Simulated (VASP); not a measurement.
All values below come from LDA (Ceperley-Alder, Perdew-Zunger), VASP's LDA PAW potentials (set 64) (plane waves; VASP).

A VASP calculation is set up with these files.

INCAR:
```
# general
SYSTEM   =  HfB2
PREC     =  Accurate
ENCUT    =  620
LREAL    =  .FALSE.
LASPH    =  .TRUE.

# electronic loop
EDIFF    =  1E-6
NELM     =  100
ALGO     =  Normal
LMAXMIX  =  6

# smearing
ISMEAR   =  1
SIGMA    =  0.1

# ions
IBRION   =  2
NSW      =  40
ISIF     =  3
EDIFFG   =  -0.02
PSTRESS  =  50

# output
LWAVE    =  .FALSE.
LCHARG   =  .FALSE.
```

**KPOINTS**
```
kpoints
0
Gamma
 11 11 9
0 0 0
```

**POSCAR**
```
HfB2
1.0
  1.5430332807  -2.6726122628   0.0000000000
  1.5430332807   2.6726122628   0.0000000000
  0.0000000000   0.0000000000   3.4092412993
Hf B
1 2
Cartesian
  0.0000000000   0.0000000000   0.0000000000
  1.5430332807   0.8908725360   1.7046206497
  1.5430332807  -0.8908725360   1.7046206497
```

POTCAR, in this order: Hf_pv B (LDA.64 set). Program: vasp_std.

Unless said otherwise, spin-orbit coupling is left out, though it shifts the bands of the heavy elements here.

**Question.** Predict the energy per atom (σ→0) and band gap (on the k-mesh).

**Answer.** 
```
Item                                                        Result
------------------------  ----------------------------------------
energy per atom (σ→0)                               -9.651 eV/atom
band gap (on the k-mesh)  none (metal, semimetal or under 0.01 eV)
```

**OSZICAR**
```
...
DAV:   7    -0.290311515299E+02    0.56984E-01   -0.16665E+00  2412   0.910E+00    0.123E+01
DAV:   8    -0.289573947215E+02    0.73757E-01   -0.49577E-01  2256   0.508E+00    0.200E+00
DAV:   9    -0.289529753675E+02    0.44194E-02   -0.32534E-02  2236   0.145E+00    0.348E-01
DAV:  10    -0.289529068304E+02    0.68537E-04   -0.87307E-04  2340   0.264E-01    0.356E-01
DAV:  11    -0.289529036355E+02    0.31949E-05   -0.92244E-05  2288   0.753E-02    0.150E-01
DAV:  12    -0.289529009504E+02    0.26850E-05   -0.10041E-05  2340   0.265E-02    0.363E-02
DAV:  13    -0.289529009374E+02    0.12983E-07   -0.32205E-07  1340   0.555E-03
   1 F= -.28075378E+02 E0= -.28075351E+02  d E =-.280754E+02
```

The compound is HfB2 in the AlB2 type structure. It was relaxed first under an external pressure of 5 GPa. F and E0 in the last line of OSZICAR include the pressure-volume term, which the energy per atom leaves out.
